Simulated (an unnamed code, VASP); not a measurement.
# SnSe2: VASP beside the unnamed code, part 3 of 3

Aim: how closely do two programs agree when they are given the same cell, functional and k mesh? The cell is taken from a series of runs on this material, whose earlier steps may have relaxed, scaled, displaced or heated it; both programs get it as it stands.

VASP 6.6.1 and the unnamed code.

So far: The starting structure; the unnamed code: zone-centre phonons, PBE, pair 1; VASP: zone-centre phonons, PBE, pair 1; Differences.

## (5) the unnamed code: zone-centre phonons, PBE, pair 2

Level of this step: the unnamed code beside VASP: Kohn-Sham DFT, plane waves, PBE (unnamed code).

Second derivatives magnify differences that forces hide, and they need a tight electronic threshold.

The cell is taken from a series of runs on this material, whose earlier steps may have relaxed, scaled, displaced or heated it; both programs get it as it stands.

input.yaml reads:

```yaml
crystal:
  lattice:
    - [4.0230610971, 0.0, 0.0]
    - [-2.0115305485, 3.350070299, 0.0]
    - [0.0, 0.0, 29.9272]
  atoms:
    - { symbol: Sn, position: [0.0, 0.0, 0.3341441899] }
    - { symbol: Se, position: [0.3332241092, 0.6664482183, 0.386609752] }
    - { symbol: Se, position: [0.6667758908, 0.3335517817, 0.2816786278] }
  periodic: [true, true, false]
kpoints:
  mp_grid: { grid: [9, 9, 1] }
hamiltonian:
  xc: pbe
  pseudopotentials: { kind: paw, paw: { folder: soft_1 } }
scf:
  occupations: { method: fixed }
output:
  eigenvalues: true
phonons:
  method: dfpt
```

Run with:

```
$ dft run input.yaml --threads 4 --pin off --max-ram 16384MiB --backend cpu --events-out ev --progress --plain --runs-dir out
```

Numbers of over 12 decimals in the logs are rounded to 6 here.

The log of the run:

```text
[...]
Crystal: 3 atoms, lattice volume = 403.345 Å³
Basis set: ecut = 420 eV, 7949 PW (Γ), exchange–correlation on 54×54×432 points (8 copies of the dense FFT grid, shifted against one another)
Bands: 28, of which v1, the nominal top of the filled ones, is band 23 counted from 1 (22 counted from 0)
Symmetry: 4 space group operations
[...]
k-point 24: bands = [... 19 lower, -9.0148, -8.1506, -7.1628, -6.4141, -4.1146, -1.2756, -0.5724, -0.2405, ... 1 higher]
  ° read free of the cell's end (the report's vacuum.weakly_bound_levels)
[...]
ASR residual: 3.671e-5 → 0.000e0 eV/Å²; symmetrization residual: 3.051e-5 eV/Å²
[...]
ASR residual per site (eV/Å²): 2.90e-5 2.74e-5 3.67e-5
  Γ frequencies (cm⁻¹): 0.00 0.00 0.00 101.61 104.71 120.78 139.37 169.65 239.15
[...]
[key lines of the parts left out:]
SCF converged after 10 iterations
Free energy (F): -16963.448411 eV
Fermi energy:    -6.181645 eV
```

Elapsed: 67 s, on 4 threads of Arm Neoverse V2, shared host; peak memory 1.4 GiB.

## (6) VASP: zone-centre phonons, PBE, pair 2

The same cell, functional and mesh now go to VASP, with its own data sets.

INCAR reads:

```
SYSTEM = SnSe2
PREC = Accurate
ENCUT = 500
EDIFF = 1E-08
NELM = 120
ISMEAR = 0
SIGMA = 0.01
LREAL = .FALSE.
ALGO = Normal
GGA = PE
NBANDS = 19
LORBIT = 11
LWAVE = .FALSE.
LCHARG = .FALSE.
ISIF = 2
IBRION = 8
LASPH = .TRUE.
GGA_COMPAT = .FALSE.
EFERMI = MIDGAP
NELMDL = -8
KPAR = 2
```

POSCAR reads:

```
SnSe2
1.0
    4.0230610971      0.0000000000      0.0000000000
   -2.0115305485      3.3500702990      0.0000000000
    0.0000000000      0.0000000000     29.9272000000
Sn Se
1 2
Direct
    0.0000000000      0.0000000000      0.3341441899
    0.3332241092      0.6664482183      0.3866097520
    0.6667758908      0.3335517817      0.2816786278
```

KPOINTS reads:

```
Automatic mesh
0
Gamma
9 9 1
0 0 0
```

The projector-augmented-wave data sets are Sn_d and Se (PBE family, release 64).

Run with:

```
$ mpirun -np 2 vasp_std
```

The log of the run:

```text
[... set-up lines as in an earlier step ...]
 entering main loop
       N       E                     dE             d eps       ncg     rms          rms(c)
DAV:   1     0.172694402252E+03    0.17269E+03   -0.10053E+04  1150   0.973E+02
DAV:   2     0.898039841911E+01   -0.16371E+03   -0.16046E+03  1305   0.213E+02
DAV:   3    -0.115218282916E+02   -0.20502E+02   -0.20290E+02  1191   0.852E+01
DAV:   4    -0.121106442817E+02   -0.58882E+00   -0.58803E+00  1314   0.180E+01
[...]
DAV:  26    -0.118298936717E+02   -0.11871E-06    0.71123E-10   894   0.873E-05    0.349E-05
DAV:  27    -0.118298936944E+02   -0.22718E-07    0.17894E-09   987   0.441E-05    0.555E-06
DAV:  28    -0.118298936986E+02   -0.42287E-08    0.18993E-09   843   0.327E-05
   1 F= -.11829894E+02 E0= -.11829894E+02  d E =0.000000E+00
 Linear response reoptimize wavefunctions to high precision
DAV:   1    -0.118298937015E+02   -0.28604E-08    0.19145E-09   963   0.174E-05
DAV:   2    -0.118298937015E+02   -0.49113E-10    0.19147E-09   672   0.813E-06
[...]
RMM:  11    -0.795090441205E-01   -0.51692E-07   -0.54988E-08  2081   0.420E-05    0.972E-06
RMM:  12    -0.795090754417E-01   -0.31321E-07   -0.30974E-09  1964   0.345E-05    0.429E-06
RMM:  13    -0.795090689599E-01    0.64818E-08    0.46006E-08  2060   0.201E-05    0.315E-06
 first order change of Fermi-energy  -0.25065E+00
 force on displaced ion       2 direction 2 :  -0.000  -2.837  -0.302
 Linear response progress:
  Degree of freedom:   6/  6
       N       E                     dE             d eps       ncg     rms          rms(c)
RMM:   1    -0.113407687369E+00   -0.11341E+00    0.65632E-02  2190   0.144E+00
RMM:   2    -0.111776062164E+00    0.16316E-02   -0.22500E-03  1679   0.240E-01    0.884E-02
RMM:   3    -0.111573352233E+00    0.20271E-03   -0.26215E-04  1848   0.877E-02    0.413E-02
RMM:   4    -0.111523681425E+00    0.49671E-04   -0.56416E-05  1880   0.406E-02    0.225E-02
[...]
RMM:  13    -0.111517399561E+00    0.53561E-07    0.23195E-07  2019   0.908E-05    0.162E-05
RMM:  14    -0.111517382212E+00    0.17349E-07   -0.20811E-07  1878   0.962E-05    0.887E-06
RMM:  15    -0.111517390365E+00   -0.81533E-08    0.36596E-08  2010   0.393E-05    0.586E-06
 first order change of Fermi-energy   0.25024E+00
 force on displaced ion       2 direction 3 :  -0.000  -0.307  -7.748
 Linear response finished
```

From OUTCAR (step 6):

```text
  Total       -1.6488231     -0.4417888      0.0266897     -0.0000000      0.0024422      0.0000000
  in kB       -6.5494979     -1.7548851      0.1060174     -0.0000000      0.0097011      0.0000000
  external PRESSURE =      -2.7327885 kB  Pullay stress =       0.0000000 kB

 POSITION                                       TOTAL-FORCE (eV/Angst)
 -----------------------------------------------------------------------------------
      0.00000      0.00000     10.00000         0.000000     -0.000000      0.000000
      0.00000      2.23265     11.57015         0.000000      0.000763      0.012160
      2.01153      1.11742      8.42985        -0.000000     -0.000763     -0.012160
 -----------------------------------------------------------------------------------
    total drift:                               -0.000002     -0.000001      0.000037

[... 2 further parts left out ...]
```

## (7) Comparison

What differs besides the data sets and the points named for the pairs above, as far as they apply: the data sets hold 46 valence electrons in the unnamed code (on its PAW soft_1 files) and 26 in VASP. Total energies have different zeros and are not compared.

Compared:

```csv
quantity,unnamed code,VASP,difference
optical mode 1 (cm⁻¹),101.6,101.9,-0.30 %
optical mode 2 (cm⁻¹),104.7,105.0,-0.25 %
optical mode 3 (cm⁻¹),120.8,121.2,-0.35 %
optical mode 4 (cm⁻¹),139.4,140.0,-0.48 %
optical mode 5 (cm⁻¹),169.7,169.8,-0.12 %
optical mode 6 (cm⁻¹),239.2,239.7,-0.21 %
```

Modes are paired by rising frequency, not by their patterns, so a pair may set unlike modes beside each other; they are those without the splitting of longitudinal modes. Where the cell holds vacuum, a pressure given here is an average over it and none of the material.

## (8) Results

```
r.m.s. difference of the optical zone-centre modes, each program's sorted by frequency (zone-centre phonons, PBE, pair 1) : 0.58 cm⁻¹
difference in optical mode 3 to 4 (zone-centre phonons, PBE, pair 1)                                                      : -0.7 %
r.m.s. difference of the optical zone-centre modes, each program's sorted by frequency (zone-centre phonons, PBE, pair 2) : 0.43 cm⁻¹
```

What this shows: The r.m.s. difference of the optical zone-centre modes, each program's sorted by frequency is 0.58 cm⁻¹ (zone-centre phonons, PBE, pair 1). The data sets hold unlike numbers of valence electrons (46 in the unnamed code and 26 in VASP), so part of the differences may come from the potentials. Among the rows given in per cent, the largest difference of the zone-centre phonons, PBE, pair 1 pair is in optical mode 3 to 4, -0.7 %. How closely two codes agree says nothing of how well the functional describes the real material.

[Lines on the potential files, build, host, timing and source positions are cut from VASP's logs without a mark.]

[Logs are printed without paths, hosts, clocks, repeated set-up lines and the standing remarks that a program may print on its own settings, such as how far it seeks lower states.]

[Hosts, paths, dates, database ids (printed as entryN), source tags and the programs' standing remarks are cut or masked in the printed files.]

[VASP runs that did not converge can be left out without a line of their own.]
